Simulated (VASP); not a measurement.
The input files of a VASP run:

POSCAR:
```
V3Ge
1
    0.0000000000     3.1016160000     3.1016160000
    3.1016160000     0.0000000000     3.1016160000
    3.1016160000     3.1016160000     0.0000000000
Ge V
1 3
Direct
  0.0000000000   0.0000000000   0.0000000000
  0.5000000000   0.5000000000   0.5000000000
  0.2500000000   0.2500000000   0.2500000000
  0.7500000000   0.7500000000   0.7500000000
```

**KPOINTS**
```
Automatic mesh
0
Gamma
7 7 7
0 0 0
```

INCAR:
```
SYSTEM = V3Ge
PREC = Accurate
ENCUT = 180
EDIFF = 1E-6
NELM = 100
ALGO = Normal
LREAL = .FALSE.
LASPH = .TRUE.
ISMEAR = 1
SIGMA = 0.1
GGA = PE
LMAXMIX = 4
ISPIN = 2
MAGMOM = 0.0 2.0 2.0 2.0
LORBIT = 10
LWAVE = .FALSE.
LCHARG = .FALSE.
ISIF = 3
IBRION = 2
NSW = 40
EDIFFG = -0.01
```

POTCAR, in this order: Ge_d V_sv (PBE.64 set). Program: vasp_std.

What happens when VASP runs on this input?

There is a fault: ENCUT is too low for a cell relaxation, so a large false stress (Pulay stress) drives the first cell step. VASP stops with an error: Orbital orthonormalization failed in the inversion of matrix LAPACK: Routine ZPOTRF failed! kpoint: 1 spin: 1 Possible solutions for this issue are: - Please check whether the atoms are too close to each other. - Decreasing POTIM might help during relaxations or MDs. - Deleting CHGCAR or WAVECAR if incompatible with the structure. - Try calculating without symmetrizing (ISYM = 0 or ISYM = -1). ----> I REFUSE TO CONTINUE WITH THIS SICK JOB ... BYE!!! <----

**standard output**
```
 POSCAR found type information on POSCAR GeV
 POSCAR found :  2 types and       4 ions
 Reading from existing POTCAR
 Reading from existing POTCAR
 LDA part: xc-table for (Slater+PW92), standard interpolation
 POSCAR, INCAR and KPOINTS ok, starting setup
 WAVECAR not read
 entering main loop
       N       E                     dE             d eps       ncg     rms          rms(c)
DAV:   1     0.355568407575E+03    0.35557E+03   -0.19555E+04  3332   0.110E+03
DAV:   2    -0.307264769452E+01   -0.35864E+03   -0.34904E+03  2864   0.363E+02
DAV:   3    -0.254855805350E+02   -0.22413E+02   -0.21657E+02  3364   0.806E+01
DAV:   4    -0.259287404061E+02   -0.44316E+00   -0.43868E+00  3042   0.977E+00
DAV:   5    -0.259336116968E+02   -0.48713E-02   -0.48623E-02  3432   0.896E-01    0.447E+01
DAV:   6    -0.191465954324E+02    0.67870E+01   -0.48401E+01  3080   0.403E+01    0.859E+00
DAV:   7    -0.193830976125E+02   -0.23650E+00   -0.24008E+00  3158   0.104E+01    0.617E+00
DAV:   8    -0.195337986659E+02   -0.15070E+00   -0.18290E+00  3464   0.929E+00    0.558E+00
DAV:   9    -0.193672402190E+02    0.16656E+00   -0.83292E-01  3396   0.539E+00    0.251E+00
DAV:  10    -0.193863571800E+02   -0.19117E-01   -0.38144E-02  3312   0.110E+00    0.709E-01
DAV:  11    -0.193885636529E+02   -0.22065E-02   -0.10836E-02  3270   0.595E-01    0.258E-01
DAV:  12    -0.193896417760E+02   -0.10781E-02   -0.60086E-03  3384   0.445E-01    0.984E-02
DAV:  13    -0.193897828422E+02   -0.14107E-03   -0.47146E-04  3264   0.116E-01    0.547E-02
DAV:  14    -0.193898509626E+02   -0.68120E-04   -0.39574E-04  3174   0.903E-02    0.349E-02
DAV:  15    -0.193898622808E+02   -0.11318E-04   -0.10072E-04  3162   0.442E-02    0.129E-02
DAV:  16    -0.193898656875E+02   -0.34067E-05   -0.80328E-06  3074   0.135E-02    0.624E-03
DAV:  17    -0.193898655999E+02    0.87610E-07   -0.33511E-06  2386   0.766E-03
   1 F= -.19389866E+02 E0= -.19388638E+02  d E =-.193899E+02  mag=     1.2815
 curvature:   0.00 expect dE= 0.000E+00 dE for cont linesearch  0.000E+00
 trial: gam= 0.00000 g(F)=  0.945E-45 g(S)=  0.800E+03 ort = 0.000E+00 (trialstep = 0.100E+01)
 search vector abs. value=  0.800E+03
 bond charge predicted

 -----------------------------------------------------------------------------
|                                                                             |
|     EEEEEEE  RRRRRR   RRRRRR   OOOOOOO  RRRRRR      ###     ###     ###     |
|     E        R     R  R     R  O     O  R     R     ###     ###     ###     |
|     E        R     R  R     R  O     O  R     R     ###     ###     ###     |
|     EEEEE    RRRRRR   RRRRRR   O     O  RRRRRR       #       #       #      |
|     E        R   R    R   R    O     O  R   R                               |
|     E        R    R   R    R   O     O  R    R      ###     ###     ###     |
|     EEEEEEE  R     R  R     R  OOOOOOO  R     R     ###     ###     ###     |
|                                                                             |
|     Orbital orthonormalization failed in the inversion of matrix            |
|     LAPACK: Routine ZPOTRF failed! kpoint: 1 spin: 1                        |
|                                                                             |
|     Possible solutions for this issue are:                                  |
|     - Please check whether the atoms are too close to each other.           |
|     - Decreasing POTIM might help during relaxations or MDs.                |
|     - Deleting CHGCAR or WAVECAR if incompatible with the structure.        |
|     - Try calculating without symmetrizing (ISYM = 0 or ISYM = -1).         |
|                                                                             |
|       ---->  I REFUSE TO CONTINUE WITH THIS SICK JOB ... BYE!!! <----       |
|                                                                             |
 -----------------------------------------------------------------------------
```

To mend it, set ENCUT = 400.

The mended run (PBE GGA, plane waves, VASP's PBE PAW potentials (set 64)) converges, and its OSZICAR ends with
```
   4 F= -.32188813E+02 E0= -.32188477E+02  d E =-.284630E+00  mag=     1.0595
```

The structure was generated: V3Ge was put into the D03 type (Fm-3m), which need not be its known phase. The starting cell was not relaxed at this level; the mended run relaxes it, keeping the plane-wave basis of the starting cell.
